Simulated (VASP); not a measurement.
# Bi2BrClO2 (an interface model) in VASP: a series of runs

The runs below take Bi2BrClO2 (an interface model) through single point, with PBE.

Program: VASP 6.6.1. These are calculated values, not measurements. Logs are shortened: lines on timing, memory, paths and dates and some standing lists are left out, and cuts for length are marked.

### Step 1. The structure

The cell holds a interface, 12 atoms: a = 3.934 Å, b = 7.774 Å, c = 8.433 Å, α = 90.30°, β = 90.27°, γ = 88.98°.

The cell was built by a generator and needn't be a form met in nature.

### Step 2. Single point, PBE

The input, INCAR:

```
SYSTEM = Bi2BrClO2
ALGO = Fast
EDIFF = 1E-6
ENCUT = 520
GGA = PE
ISIF = 2
ISMEAR = 1
LASPH = .TRUE.
LCHARG = .FALSE.
LREAL = .FALSE.
LWAVE = .FALSE.
NBANDS = 68
NELM = 100
PREC = Accurate
SIGMA = 0.15
```

The input, KPOINTS:

```
k-points
0
G
  4 2 2
  0 0 0
```

The input, POSCAR:

```
Bi2BrClO2
1.0
    3.9342120000      0.0350630000     -0.0093310000
    0.0693770000      7.7732280000     -0.0203990000
   -0.0201160000     -0.0222260000      8.4328160000
Bi O Cl Br
4 4 2 2
Direct
    0.3397660776      0.8327418615      0.1145313094
    0.8783502614      0.2037829881      0.3489257747
    0.5786897838      0.3993065213      0.8745267545
    0.0575567874      0.0940506106      0.6020855430
    0.3306464833      0.0012699190      0.3172333142
    0.8636200547      0.0358371180      0.0912534413
    0.0178946203      0.2579617442      0.8431518174
    0.5465029805      0.2855151137      0.6195946457
    0.3462869419      0.3725671257      0.1062751992
    0.8778241732      0.6540825606      0.3442375130
    0.5261550672      0.8953017253      0.8393779507
    0.0789033615      0.6124752343      0.6113663727
```

Potentials or basis: VASP PAW PBE potentials, release 64 (Bi_d, O, Cl, Br).

The run is started by

```bash
> cat potpaw_PBE.64/Bi_d/POTCAR potpaw_PBE.64/O/POTCAR potpaw_PBE.64/Cl/POTCAR potpaw_PBE.64/Br/POTCAR > POTCAR
> mpirun -np 1 vasp_std > vasp.out
```

OUTCAR:

```text
SYSTEM = Bi2BrClO2
   EDIFF = 1E-6
   ENCUT = 520
   GGA = PE
   ISIF = 2
   ISMEAR = 1
   LASPH = .TRUE.
   LREAL = .FALSE.
   NELM = 100
   PREC = Accurate

 ion  position               nearest neighbor table
   1  0.340  0.833  0.115-   5 2.15   6 2.44  11 2.49   6 2.63  10 3.02  10 3.17   2 3.91
   2  0.878  0.204  0.349-   5 2.37   4 2.40   6 2.53   8 2.70   5 2.70   9 3.07   9 3.19   1 3.91

   3  0.579  0.399  0.875-   7 2.05   9 2.17   8 2.32   7 2.49   4 3.78   4 3.90
   4  0.058  0.094  0.602-   7 2.40   2 2.40   8 2.46   8 2.48   5 2.72  11 3.11  11 3.31   3 3.78
                             3 3.90
   5  0.331  0.001  0.317-   1 2.15   2 2.37   2 2.70   4 2.72
   6  0.864  0.036  0.091-   1 2.44   2 2.53   1 2.63
   7  0.018  0.258  0.843-   3 2.05   4 2.40   3 2.49
   8  0.547  0.286  0.620-   3 2.32   4 2.46   4 2.48   2 2.70
   9  0.346  0.373  0.106-   3 2.17   2 3.07   2 3.19
  10  0.878  0.654  0.344-  12 2.41   1 3.02   1 3.17
  11  0.526  0.895  0.839-   1 2.49   4 3.11   4 3.31
  12  0.079  0.612  0.611-  10 2.41

  LATTYP: Found a triclinic cell.
 ALAT       =     7.7735643580
 B/A-ratio  =     0.5061229479
 C/A-ratio  =     1.0848137218
 COS(alpha) =     0.0047804574
 COS(beta)  =     0.0052809479
 COS(gamma) =     0.0178421453

  Lattice vectors:

 A1 = (   0.0693770000,   7.7732280000,  -0.0203990000)
 A2 = (   3.9342120000,   0.0350630000,  -0.0093310000)
 A3 = (   0.0201160000,   0.0222260000,  -8.4328160000)

Analysis of symmetry for initial positions (statically):
=====================================================================
 Subroutine PRICEL returns:
 Original cell was already a primitive cell.

 Routine SETGRP: Setting up the symmetry group for a
 triclinic supercell.

 Subroutine GETGRP returns: Found  1 space group operations
 (whereof  1 operations were pure point group operations)
 out of a pool of  2 trial point group operations.

The static configuration has the point symmetry C_1 .

Analysis of symmetry for dynamics (positions and initial velocities):
=====================================================================
 Subroutine PRICEL returns:
 Original cell was already a primitive cell.

 Routine SETGRP: Setting up the symmetry group for a
 triclinic supercell.

 Subroutine GETGRP returns: Found  1 space group operations
 (whereof  1 operations were pure point group operations)
 out of a pool of  2 trial point group operations.

The dynamic configuration has the point symmetry C_1 .

 Subroutine INISYM returns: Found  1 space group operations
 (whereof  1 operations are pure point group operations),
 and found     1 'primitive' translations

----------------------------------------------------------------------------------------

                                     Primitive cell

  volume of cell :     257.8647

  direct lattice vectors                    reciprocal lattice vectors
     3.934212000  0.035063000 -0.009331000     0.254202137 -0.002267209  0.000600409
     0.069377000  7.773228000 -0.020399000    -0.001145843  0.128657793  0.000336364
    -0.020116000 -0.022226000  8.432816000     0.000278506  0.000308715  0.118585828

  length of vectors
     3.934379308  7.773564358  8.432869283     0.254212956  0.128663335  0.118586556

  position of ions in fractional coordinates (direct lattice)
     0.339766078  0.832741861  0.114531309
     0.878350261  0.203782988  0.348925775
     0.578689784  0.399306521  0.874526755
     0.057556787  0.094050611  0.602085543
     0.330646483  0.001269919  0.317233314
     0.863620055  0.035837118  0.091253441
     0.017894620  0.257961744  0.843151817
     0.546502981  0.285515114  0.619594646
     0.346286942  0.372567126  0.106275199
     0.877824173  0.654082561  0.344237513
     0.526155067  0.895301725  0.839377951
     0.078903361  0.612475234  0.611366373

  ion indices of the primitive-cell ions
   primitive index   ion index
                 1           1
                 2           2
                 3           3
                 4           4
                 5           5
                 6           6
                 7           7
                 8           8
                 9           9
                10          10
                11          11
                12          12

----------------------------------------------------------------------------------------

 KPOINTS: k-points

Automatic generation of k-mesh.
 Grid dimensions read from file:
 generate k-points for:    4    2    2

 Generating k-lattice:

  Cartesian coordinates                     Fractional coordinates (reciprocal lattice)
     0.063550534 -0.000566802  0.000150102     0.250000000  0.000000000 -0.000000000
    -0.000572922  0.064328896  0.000168182     0.000000000  0.500000000 -0.000000000
     0.000139253  0.000154357  0.059292914     0.000000000  0.000000000  0.500000000

  Length of vectors
     0.063553239  0.064331667  0.059293278

[... 39 lines left out ...]
   NELM   =    100;   NELMIN=  2; NELMDL= -5     # of ELM steps
   EDIFF  = 0.1E-05   stopping-criterion for ELM
   LREAL  =      F    real-space projection
   EDIFFG = 0.1E-04   stopping-criterion for IOM
   NSW    =      0    number of steps for IOM
   IBRION =     -1    ionic relax: 0-MD 1-quasi-New 2-CG
   NFREE  =      0    steps in history (QN), initial steepest desc. (CG)
   ISIF   =      2    stress and relaxation
   ISYM   =      2    0-nonsym 1-usesym 2-fastsym
   POTIM  = 0.5000    time-step for ionic-motion
   TEBEG  =    0.0;   TEEND  =   0.0 temperature during run
   PSTRESS=    0.0 pullay stress
   NELECT =     112.0000    total number of electrons
   NUPDOWN=      -1.0000    fix difference up-down
   EMIN   =  10.00;   EMAX   =-10.00  energy-range for DOS
   EFERMI =   0.00;   METHOD = LEGACY
   ISMEAR =     1;   SIGMA  =   0.15  broadening in eV -4-tet -1-fermi 0-gaus
   EFERMI_NEDOS =   21; number of points for ismear=-14 and -15
   IALGO  =     68    algorithm
   IMIX   =      4    mixing-type and parameters
     AMIX     =   0.40;   BMIX     =  1.00
     AMIX_MAG =   1.60;   BMIX_MAG =  1.00
  volume/ion in A,a.u.               =      21.49       145.01
  Fermi-wavevector in a.u.,A,eV,Ry     =   1.239796  2.342875 20.913435  1.537094
  Thomas-Fermi vector in A             =   2.374264
   LORBIT       =      0    0 simple, 1 ext, 2 COOP (PROOUT), +10 PAW based schemes
   GGA     = PE    functional components
   LHFCALC =     F    Hartree Fock is set to
   AEXX    =    0.0000 exact exchange contribution
   IVDW    =     0    specifies the selected vdW correction
   LEPSILON=     F    determine dielectric tensor
   LRPA    =     F    only Hartree local field effects (RPA)
 non-spin polarized calculation
 RMM-DIIS sequential band-by-band and
 Methfessel and Paxton  Order N= 1 SIGMA  =   0.15
  energy-cutoff  :      520.00
  volume of cell :      257.86
 maximum number of plane-waves:      6977
 NGX is ok and might be reduce to    30
   NGX = 15   NGY = 29   NGZ = 31

 number of electron     112.0000005 magnetization

 Free energy of the ion-electron system (eV)
  ---------------------------------------------------
  ext. energy  EPLUGINS =         0.00000000
  ---------------------------------------------------
  free energy    TOTEN  =       -43.65872963 eV

  energy without entropy =      -43.66100106  energy(sigma->0) =      -43.65948678

 E-fermi :   4.9878     XC(G=0):  -9.6320

 val. band max:        4.9587375064   @ k =   0.2500  -0.0000   0.0000
 cond. band min:       4.9913293093   @ k =   0.5000   0.5000   0.5000
 fundamental gap:      0.0325918029
 Fermi energy:         4.9878024421

 k-point     1 :       0.0000    0.0000    0.0000
  band No.  band energies     occupation
      1     -19.9212      2.00000
      2     -19.2237      2.00000
      3     -19.1628      2.00000
      4     -18.8040      2.00000
      5     -18.7747      2.00000
      6     -18.6729      2.00000
[... 60 lines left out ...]
     67      10.4337      0.00000
     68      11.1207      0.00000
[... 779 lines left out ...]
     67      10.7002      0.00000
     68      11.1730      0.00000

------------------------ aborting loop because EDIFF is reached ----------------------------------------

  FORCE on cell =-STRESS in cart. coord.  units (eV):
  Direction    XX          YY          ZZ          XY          YZ          ZX
  --------------------------------------------------------------------------------------
  -------------------------------------------------------------------------------------
  Total        3.7308722      0.2237448     44.5059574     -2.7520175    -15.5617872      1.8880946
  in kB       23.1808374      1.3901824    276.5265916    -17.0989698    -96.6892575     11.7312016
  external PRESSURE =     100.3658705 kB  Pullay stress =       0.0000000 kB

 VOLUME and BASIS-vectors are now :
 -----------------------------------------------------------------------------
  energy-cutoff  :      520.00
  volume of cell :      257.86
      direct lattice vectors                 reciprocal lattice vectors
     3.934212000  0.035063000 -0.009331000     0.254202137 -0.002267209  0.000600409
     0.069377000  7.773228000 -0.020399000    -0.001145843  0.128657793  0.000336364
    -0.020116000 -0.022226000  8.432816000     0.000278506  0.000308715  0.118585828

 POSITION                                       TOTAL-FORCE (eV/Angst)
 -----------------------------------------------------------------------------------
      1.39218      6.48246      0.94566        -1.149164      1.271019      2.917911
      3.46274      1.60709      2.93007        -3.007914      1.971035    -10.601156
      2.28680      3.10475      7.36118         1.563661      1.745810     -7.873525
      0.22085      0.71971      5.07482         3.058348     -2.270577     10.237569
      1.29454      0.01441      2.67206         0.556510      1.756343      1.944056
      3.39832      0.30682      0.76073         0.006346     -1.169926      1.403876
      0.07134      1.98708      7.10471         1.665452     -1.094043     -0.791664
      2.15740      2.22476      5.21400        -0.670626     -2.077558     -1.178258
      1.38608      2.90583      0.88537        -2.681673     -0.724833      7.302238
      3.49200      5.10746      2.88136        -0.790839      0.161345     -1.841841
      2.11523      6.95918      7.05515         0.882313      0.418269     -3.064802
      0.34062      4.75009      5.14231         0.567588      0.013116      1.545595
 -----------------------------------------------------------------------------------
    total drift:                               -0.000503      0.000349     -0.000668

  FREE ENERGIE OF THE ION-ELECTRON SYSTEM (eV)
  ---------------------------------------------------
  free  energy   TOTEN  =       -43.6587296337 eV

  energy  without entropy=      -43.6610010646  energy(sigma->0) =      -43.65948678
```

It took 4.1 min on 1 thread of Intel Xeon Platinum 8559C (Emerald Rapids), shared host; peak memory 0.44 GiB.

Results:

* Free energy: -43.6587 eV
* Pressure: 10.0 GPa
* Largest force: 11.195 eV/Å
* Band gap on the k mesh: none (metal or under the smearing width)

Forces on the atoms (eV/Å):
```
Bi   -1.149   1.271   2.918
Bi   -3.008   1.971 -10.601
Bi    1.564   1.746  -7.874
Bi    3.058  -2.271  10.238
O     0.557   1.756   1.944
O     0.006  -1.170   1.404
O     1.665  -1.094  -0.792
O    -0.671  -2.078  -1.178
Cl   -2.682  -0.725   7.302
Cl   -0.791   0.161  -1.842
Br    0.882   0.418  -3.065
Br    0.568   0.013   1.546
```

Stress tensor (GPa, compression positive):
```
 2.32 -1.71  1.17
-1.71  0.14 -9.67
 1.17 -9.67 27.65
```

Caveat: the k mesh is coarse (spacing up to 0.40 Å⁻¹), so the values aren't converged; spin-orbit coupling is left out, which moves the levels of the heavy elements.

### Step 3. Single point, PBE

The input, INCAR:

```
SYSTEM = Bi2BrClO2
PREC = Accurate ; ENCUT = 520
EDIFF = 1E-6 ; ISMEAR = 1
SIGMA = 0.15 ; LREAL = .FALSE.
LASPH = .TRUE. ; NELM = 100
ALGO = Fast ; ISIF = 2
LWAVE = .FALSE. ; LCHARG = .TRUE.
GGA = PE ; LELF = .TRUE.
LVHAR = .TRUE. ; NBANDS = 68
```

The input, KPOINTS:

```
Automatic mesh
0
G
  4 2 2
  0 0 0
```

The input, POSCAR:

```
Bi2BrClO2
1.0
    3.9342120000      0.0350630000     -0.0093310000
    0.0693770000      7.7732280000     -0.0203990000
   -0.0201160000     -0.0222260000      8.4328160000
Bi O Cl Br
4 4 2 2
Direct
    0.3373683507      0.8315071645      0.1150868107
    0.8754122032      0.2040534148      0.3476242049
    0.5792922581      0.4012540136      0.8726562463
    0.0601076710      0.0942438999      0.6029369485
    0.3349354734      0.0031120708      0.3273048725
    0.8571060731      0.0330528607      0.0895857211
    0.0353651643      0.2500020891      0.8430328356
    0.5393235755      0.2849851105      0.6075111611
    0.3488847746      0.3711612749      0.1134779607
    0.8702237652      0.6567909768      0.3496205701
    0.5284635924      0.8942372774      0.8376569156
    0.0829075071      0.6117733718      0.6128808188
```

Potentials or basis: VASP PAW PBE potentials, release 64 (Bi_d, O, Cl, Br).

The run is started by

```bash
> cat potpaw_PBE.64/Bi_d/POTCAR potpaw_PBE.64/O/POTCAR potpaw_PBE.64/Cl/POTCAR potpaw_PBE.64/Br/POTCAR > POTCAR
> mpirun -np 1 vasp_std > vasp.out
```

Wall time 4.3 min (1 thread of Intel Xeon Platinum 8559C (Emerald Rapids), shared host); peak memory 0.44 GiB.

Results (log left out):

- Free energy: -44.8437 eV
- Pressure: 7.7 GPa
- Largest force: 10.360 eV/Å
- Band gap on the k mesh: none (metal or under the smearing width)

Forces on the atoms (eV/Å):
```
Bi  -0.999  1.651  3.045
Bi  -2.942  1.622 -9.800
Bi   1.335  0.667 -6.481
Bi   3.047 -2.057  9.492
O    0.490  1.461  1.231
O    0.122 -1.131  1.623
O    0.757 -0.320 -0.798
O   -0.439 -1.924 -0.662
Cl  -1.896 -0.389  5.413
Cl  -0.877  0.257 -2.157
Br   0.763  0.327 -2.770
Br   0.638 -0.165  1.863
```

Stress tensor (GPa, compression positive):
```
 0.13 -1.67  1.71
-1.67 -0.86 -9.08
 1.71 -9.08 23.69
```

Levels at points of the mesh, in eV from the Fermi level:
| k point | band 54 | band 55 | band 56 | band 57 | band 58 | band 59 |
| --- | --- | --- | --- | --- | --- | --- |
| (0.00, 0.00, 0.00) | -1.17 | -1.03 | -0.12 | -0.07 | 0.69 | 1.35 |
| (0.50, 0.00, 0.00) | -1.33 | -1.02 | -0.20 | 0.42 | 0.95 | 1.52 |
| (0.00, 0.50, 0.00) | -1.19 | -0.99 | -0.46 | 0.09 | 0.32 | 0.96 |
| (0.50, 0.50, 0.00) | -1.21 | -1.04 | -0.45 | 0.58 | 0.75 | 1.54 |
| (0.00, 0.00, 0.50) | -1.07 | -1.00 | 0.12 | 0.25 | 0.42 | 1.37 |
| (0.50, 0.00, 0.50) | -1.36 | -1.06 | -0.38 | -0.31 | 0.39 | 2.08 |
| (0.00, 0.50, 0.50) | -1.15 | -1.05 | -0.16 | 0.22 | 0.42 | 1.17 |
| (0.50, 0.50, 0.50) | -1.37 | -1.12 | -0.51 | 0.13 | 0.27 | 1.92 |

Caveat: the k mesh is coarse (spacing up to 0.40 Å⁻¹), so the values aren't converged; spin-orbit coupling is left out, which moves the levels of the heavy elements.

### Step 4. Single point, PBE

The input, INCAR:

```
SYSTEM = Bi2BrClO2
PREC     = Accurate       ! precision mode
ENCUT    = 520            ! plane-wave cutoff, eV
EDIFF    = 1E-7           ! SCF threshold, eV
ISMEAR   = 1              ! smearing method
SIGMA    = 0.15           ! smearing width, eV
LREAL    = .FALSE.        ! projectors in reciprocal space
LASPH    = .TRUE.         ! aspherical terms in the spheres
NELM     = 100            ! most SCF steps
ALGO     = Fast           ! electronic algorithm
ISIF     = 2              ! what is computed and relaxed
LWAVE    = .FALSE.        ! write WAVECAR
LCHARG   = .FALSE.        ! write CHGCAR
GGA      = PE             ! functional
NBANDS   = 68             ! bands
```

The input, KPOINTS:

```
regular mesh
0
G
  4 2 2
  0 0 0
```

The input, POSCAR:

```
Bi2BrClO2
1.0
    3.9342120000      0.0350630000     -0.0093310000
    0.0693770000      7.7732280000     -0.0203990000
   -0.0201160000     -0.0222260000      8.4328160000
Bi O Cl Br
4 4 2 2
Direct
    0.3346799848      0.8305291745      0.1160586053
    0.8716138068      0.2045549740      0.3449944533
    0.5802885327      0.4032864786      0.8699003172
    0.0635519062      0.0941377315      0.6050738352
    0.3410551142      0.0077286080      0.3394964436
    0.8511927257      0.0280834741      0.0908223723
    0.0556433390      0.2414481066      0.8415011673
    0.5305017599      0.2807839120      0.5943197175
    0.3482126855      0.3694502833      0.1250188062
    0.8611237521      0.6597161903      0.3532774457
    0.5313363590      0.8932948459      0.8349570560
    0.0873863385      0.6110097555      0.6150529538
```

The run is started by

```bash
> cat potpaw_PBE.64/Bi_d/POTCAR potpaw_PBE.64/O/POTCAR potpaw_PBE.64/Cl/POTCAR potpaw_PBE.64/Br/POTCAR > POTCAR
> mpirun -np 1 vasp_std > vasp.out
```

Wall time 4.7 min (1 thread of Intel Xeon Platinum 8559C (Emerald Rapids), shared host); peak memory 0.43 GiB.

It converged, with:

| Item | Value |
| --- | --- |
| Free energy | -46.2954 eV |
| Pressure | 5.1 GPa |
| Largest force | 8.905 eV/Å |
| Band gap on the k mesh | none (metal or under the smearing width) |

Forces in eV/Å, atoms in the order of the input:
```
Bi  -0.783  1.919  3.104
Bi  -2.751  1.019 -8.408
Bi   0.681 -0.236 -4.754
Bi   2.872 -1.740  8.067
O    0.444  1.039  0.455
O    0.203 -0.961  1.721
O    0.231  0.309 -0.656
O   -0.229 -1.552 -0.054
Cl  -1.035  0.019  3.107
Cl  -0.942  0.353 -2.391
Br   0.609  0.257 -2.388
Br   0.700 -0.425  2.196
```

Stress tensor (GPa, compression positive):
```
-1.76 -1.74  2.13
-1.74 -1.53 -7.71
 2.13 -7.71 18.61
```

Levels at points of the mesh, in eV from the Fermi level:
```
           k point  band 53  band 54  band 55  band 56  band 57  band 58  band 59  band 60
(0.00, 0.00, 0.00)    -1.28    -1.22    -1.00    -0.15     0.01     0.83     1.18     2.05
(0.50, 0.00, 0.00)    -1.44    -1.28    -1.06    -0.21     0.63     1.39     1.44     2.18
(0.00, 0.50, 0.00)    -1.33    -1.27    -0.93    -0.43     0.05     0.44     0.82     2.17
(0.50, 0.50, 0.00)    -1.33    -1.24    -1.03    -0.43     0.77     1.00     1.68     2.06
(0.00, 0.00, 0.50)    -1.36    -1.10    -0.97     0.12     0.32     0.65     1.22     2.10
(0.50, 0.00, 0.50)    -1.53    -1.39    -1.01    -0.37    -0.13     0.80     2.03     2.30
(0.00, 0.50, 0.50)    -1.35    -1.09    -1.06    -0.15     0.23     0.53     1.07     1.82
(0.50, 0.50, 0.50)    -1.67    -1.31    -1.14    -0.48     0.35     0.61     1.87     2.33
```

Caveat: the k mesh is coarse (spacing up to 0.40 Å⁻¹), so the values aren't converged; spin-orbit coupling is left out, which moves the levels of the heavy elements.
